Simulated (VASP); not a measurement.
All values below come from PBE GGA, VASP's PBE PAW potentials (set 64) (plane waves; VASP).

VASP input:

File POSCAR:
```
Ba
1
   -2.5602000000     2.5602000000     2.5602000000
    2.5602000000    -2.5602000000     2.5602000000
    2.5602000000     2.5602000000    -2.5602000000
Ba
1
Direct
  0.0000000000   0.0000000000   0.0000000000
```

INCAR:
```
SYSTEM  =  Ba
ENCUT  =  400   # plane-wave cut-off (eV)
LMAXMIX  =  4   # l cut-off of mixed one-centre charges
LREAL  =  .FALSE.
SIGMA  =  0.1   # width (eV)
LWAVE  =  .FALSE.
ISMEAR  =  1
ISIF  =  2
ALGO  =  Normal   # blocked Davidson
GGA  =  PE   # PBE
LASPH  =  .TRUE.
NELM  =  100
EDIFF  =  1E-6   # SCF stop (eV)
PREC  =  Accurate
LCHARG  =  .FALSE.
```

### KPOINTS
```
Automatic mesh
0
Gamma
8 8 8
0 0 0
```

POTCAR, in this order: Ba_sv (PBE.64 set). Program: vasp_std.

Output of the run:

File OSZICAR:
```
       N       E                     dE             d eps       ncg     rms          rms(c)
DAV:   1     0.531977199316E+02    0.53198E+02   -0.37009E+03   522   0.736E+02
DAV:   2     0.333468858367E+00   -0.52864E+02   -0.52042E+02   627   0.139E+02
DAV:   3    -0.184921544497E+01   -0.21827E+01   -0.21725E+01   640   0.333E+01
DAV:   4    -0.190312155469E+01   -0.53906E-01   -0.53875E-01   846   0.468E+00
DAV:   5    -0.190358733227E+01   -0.46578E-03   -0.46569E-03   726   0.323E-01    0.154E+00
DAV:   6    -0.190439954266E+01   -0.81221E-03   -0.25953E-03   787   0.589E-01    0.923E-01
DAV:   7    -0.190562607223E+01   -0.12265E-02   -0.62646E-03   585   0.972E-01    0.417E-02
DAV:   8    -0.190578475618E+01   -0.15868E-03   -0.32325E-04   841   0.118E-01    0.261E-02
DAV:   9    -0.190579457474E+01   -0.98186E-05   -0.71774E-06   689   0.275E-02    0.800E-03
DAV:  10    -0.190579763338E+01   -0.30586E-05   -0.65844E-06   675   0.193E-02    0.134E-03
DAV:  11    -0.190579763171E+01    0.16703E-08   -0.31368E-07   380   0.564E-03
   1 F= -.19057976E+01 E0= -.19059942E+01  d E =0.589734E-03
```

OUTCAR:
```
------------------------ aborting loop because EDIFF is reached ----------------------------------------
  FORCE on cell =-STRESS in cart. coord.  units (eV):
  Direction    XX          YY          ZZ          XY          YZ          ZX
  --------------------------------------------------------------------------------------
  Total       -0.2179392     -0.2179392     -0.2179392      0.0000000      0.0000000     -0.0000000
  in kB       -5.2019275     -5.2019275     -5.2019275      0.0000000      0.0000000     -0.0000000
  external PRESSURE =      -5.2019275 kB  Pullay stress =       0.0000000 kB
  volume of cell :       67.12
      direct lattice vectors                 reciprocal lattice vectors
    -2.560200000  2.560200000  2.560200000     0.000000000  0.195297242  0.195297242
     2.560200000 -2.560200000  2.560200000     0.195297242  0.000000000  0.195297242
     2.560200000  2.560200000 -2.560200000     0.195297242  0.195297242  0.000000000
 POSITION                                       TOTAL-FORCE (eV/Angst)
 -----------------------------------------------------------------------------------
      0.00000      0.00000      0.00000        -0.000000     -0.000000     -0.000000
 -----------------------------------------------------------------------------------
    total drift:                               -0.000000     -0.000000      0.000000
  FREE ENERGIE OF THE ION-ELECTRON SYSTEM (eV)
  ---------------------------------------------------
  free  energy   TOTEN  =        -1.9057976317 eV

  energy  without entropy=       -1.9063873658  energy(sigma->0) =       -1.90599421
```
(Selected blocks of OUTCAR.)

OUTCAR:
```
 val. band max:        1.4043009316   @ k =  -0.3750   0.5000   0.2500

 cond. band min:       1.5280345181   @ k =   0.2500   0.2500   0.1250


 Fermi energy:         1.4186069170

 k-point     1 :       0.0000    0.0000    0.0000
  band No.  band energies     occupation
      1     -27.5541      2.00000
      2     -12.5347      2.00000
      3     -12.5347      2.00000
      4     -12.5347      2.00000
      5      -1.2720      2.00000
      6       3.2014     -0.00000
      7       3.2014     -0.00000
      8       3.2014     -0.00000
      9       4.5181      0.00000

 k-point     2 :       0.1250    0.0000    0.0000
  band No.  band energies     occupation
      1     -27.5494      2.00000
      2     -12.5925      2.00000
      3     -12.5529      2.00000
      4     -12.5350      2.00000
      5      -1.0049      2.00000
      6       2.9937     -0.00000
      7       3.0586     -0.00000
      8       3.4760      0.00000
      9       4.2570      0.00000

 k-point     3 :       0.2500    0.0000    0.0000
  band No.  band energies     occupation
      1     -27.5379      2.00000
      2     -12.7274      2.00000
      3     -12.5962      2.00000
      4     -12.5356      2.00000
      5      -0.3175      2.00000
      6       2.5602     -0.00000
      7       2.5856     -0.00000
      8       4.2684      0.00000
      9       4.2877      0.00000

 k-point     4 :       0.3750    0.0000    0.0000
  band No.  band energies     occupation
      1     -27.5263      2.00000
      2     -12.8563      2.00000
      3     -12.6387      2.00000
      4     -12.5363      2.00000
      5       0.3775      2.00000
      6       2.2586     -0.00000
      7       2.3354     -0.00000
      8       4.4912      0.00000
      9       4.8137      0.00000

 k-point     5 :       0.5000    0.0000    0.0000
  band No.  band energies     occupation
      1     -27.5215      2.00000
      2     -12.9080      2.00000
      3     -12.6562      2.00000
...
```

Unless said otherwise, spin-orbit coupling is left out, though it shifts the bands of the heavy elements here.

The crystal is Ba in the bcc structure, a metal: the valence and conduction band edges printed above are only levels on the 8 × 8 × 8 mesh, and the space between them is no real gap. The cell was not relaxed at this level.
